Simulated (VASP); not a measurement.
Level of theory: PBE GGA, VASP's PBE PAW potentials (set 64) (plane waves; VASP 6.6.1).

A VASP calculation is set up with these files.

File POSCAR:
```
AlNi3
1.0
  3.4553510000   0.0000000000   0.0000000000
  0.0000000000   3.4553510000   0.0000000000
  0.0000000000   0.0000000000   3.4553510000
Al Ni
1 3
direct
  0.0000000000   0.0000000000   0.0000000000
  0.0000000000   0.5000000000   0.5000000000
  0.5000000000   0.0000000000   0.5000000000
  0.5000000000   0.5000000000   0.0000000000
```

### INCAR
```
SYSTEM = AlNi3
PREC = Accurate
ENCUT = 300
EDIFF = 1E-6
NELM = 100
ALGO = Normal
LREAL = .FALSE.
LASPH = .TRUE.
ISMEAR = -1
SIGMA = 0.1
GGA = PE
LMAXMIX = 4
LWAVE = .FALSE.
LCHARG = .FALSE.
ISIF = 2
ISPIN = 2
LORBIT = 11
```

KPOINTS:
```
Regular mesh
0
Gamma
8 8 8
0 0 0
```

POTCAR, in this order: Al Ni (PBE.64 set). Program: vasp_std. The INCAR's line for the spin-polarised start is left out here.

What VASP printed:

### OSZICAR
```
       N       E                     dE             d eps       ncg     rms          rms(c)
DAV:   1     0.141829645880E+03    0.14183E+03   -0.10119E+04  3316   0.121E+03
DAV:   2    -0.193787859402E+02   -0.16121E+03   -0.15218E+03  3220   0.272E+02
DAV:   3    -0.247556334795E+02   -0.53768E+01   -0.52480E+01  3773   0.683E+01
DAV:   4    -0.248290489380E+02   -0.73415E-01   -0.73395E-01  3797   0.691E+00
DAV:   5    -0.248312660672E+02   -0.22171E-02   -0.22171E-02  3846   0.116E+00    0.241E+01
DAV:   6    -0.258242731797E+02   -0.99301E+00   -0.48265E+01  3729   0.114E+02    0.192E+01
DAV:   7    -0.218101207677E+02    0.40142E+01   -0.14516E+01  3726   0.618E+01    0.329E+00
DAV:   8    -0.217543637018E+02    0.55757E-01   -0.27933E-01  3662   0.449E+00    0.171E+00
DAV:   9    -0.217286508159E+02    0.25713E-01   -0.23964E-02  4111   0.209E+00    0.693E-01
DAV:  10    -0.217266775213E+02    0.19733E-02   -0.26691E-03  3843   0.541E-01    0.155E-01
DAV:  11    -0.217266515429E+02    0.25978E-04   -0.24369E-04  3738   0.188E-01    0.986E-02
DAV:  12    -0.217267014298E+02   -0.49887E-04   -0.93647E-05  4106   0.162E-01    0.827E-02
DAV:  13    -0.217267409189E+02   -0.39489E-04   -0.40094E-05  3947   0.923E-02    0.447E-02
DAV:  14    -0.217267801244E+02   -0.39205E-04   -0.55593E-05  3863   0.122E-01    0.405E-02
DAV:  15    -0.217268152986E+02   -0.35174E-04   -0.48570E-05  3831   0.119E-01    0.338E-02
DAV:  16    -0.217268403329E+02   -0.25034E-04   -0.21277E-05  3916   0.700E-02    0.287E-02
DAV:  17    -0.217268561808E+02   -0.15848E-04   -0.10800E-04  3745   0.190E-01    0.251E-02
DAV:  18    -0.217268820567E+02   -0.25876E-04   -0.52705E-05  3904   0.112E-01    0.185E-02
DAV:  19    -0.217268926108E+02   -0.10554E-04   -0.41205E-05  3731   0.112E-01    0.140E-02
DAV:  20    -0.217269065049E+02   -0.13894E-04   -0.14758E-05  3866   0.495E-02    0.823E-03
DAV:  21    -0.217269089695E+02   -0.24646E-05   -0.80877E-06  3325   0.513E-02    0.647E-03
DAV:  22    -0.217269120976E+02   -0.31281E-05   -0.23244E-06  2487   0.183E-02    0.296E-03
DAV:  23    -0.217269123199E+02   -0.22227E-06   -0.14509E-06  1946   0.213E-02
   1 F= -.21726912E+02 E0= -.21660038E+02  d E =-.133748E+00  mag=     0.0021
```

**OUTCAR**
```
------------------------ aborting loop because EDIFF is reached ----------------------------------------
  FORCE on cell =-STRESS in cart. coord.  units (eV):
  Direction    XX          YY          ZZ          XY          YZ          ZX
  --------------------------------------------------------------------------------------
  Total        5.4508217      5.4508217      5.4508217      0.0000000      0.0000000      0.0000000
  in kB      211.6879064    211.6879064    211.6879064      0.0000000      0.0000000      0.0000000
  external PRESSURE =     211.6879064 kB  Pullay stress =       0.0000000 kB
  volume of cell :       41.25
      direct lattice vectors                 reciprocal lattice vectors
     3.455351000  0.000000000  0.000000000     0.289406199  0.000000000  0.000000000
     0.000000000  3.455351000  0.000000000     0.000000000  0.289406199  0.000000000
     0.000000000  0.000000000  3.455351000     0.000000000  0.000000000  0.289406199
 POSITION                                       TOTAL-FORCE (eV/Angst)
 -----------------------------------------------------------------------------------
      0.00000      0.00000      0.00000         0.000000      0.000000      0.000000
      0.00000      1.72768      1.72768         0.000000      0.000000      0.000000
      1.72768      0.00000      1.72768         0.000000      0.000000      0.000000
      1.72768      1.72768      0.00000         0.000000      0.000000      0.000000
 -----------------------------------------------------------------------------------
    total drift:                               -0.000000     -0.000000      0.000000
  FREE ENERGIE OF THE ION-ELECTRON SYSTEM (eV)
  ---------------------------------------------------
  free  energy   TOTEN  =       -21.7269123199 eV

  energy  without entropy=      -21.5931643944  energy(sigma->0) =      -21.66003836

 total charge

# of ion       s       p       d       tot
------------------------------------------
    1        0.421   0.439   0.000   0.860
    2        0.535   0.603   8.416   9.554
    3        0.535   0.603   8.416   9.554
    4        0.535   0.603   8.416   9.554
--------------------------------------------------
tot          2.026   2.248  25.247  29.521

 magnetization (x)

# of ion       s       p       d       tot
------------------------------------------
    1       -0.000  -0.000   0.000  -0.000
    2       -0.000  -0.000   0.001   0.001
    3       -0.000  -0.000   0.001   0.001
    4       -0.000  -0.000   0.001   0.001
--------------------------------------------------
tot         -0.000  -0.000   0.002   0.002
```
(Selected blocks of OUTCAR.)

At this cut-off the stress carries a Pulay error, which pulls relaxed volumes low. The run has a spin-polarised start.

The structure comes from a computed database's AlNi3 entry; how it stands against other phases isn't given here. The cell was not relaxed at this level: the database entry's lattice was scaled by 0.98 on purpose, which makes the volume 5.9 % smaller. The pressure and the near-zero moment are those of this compressed cell.
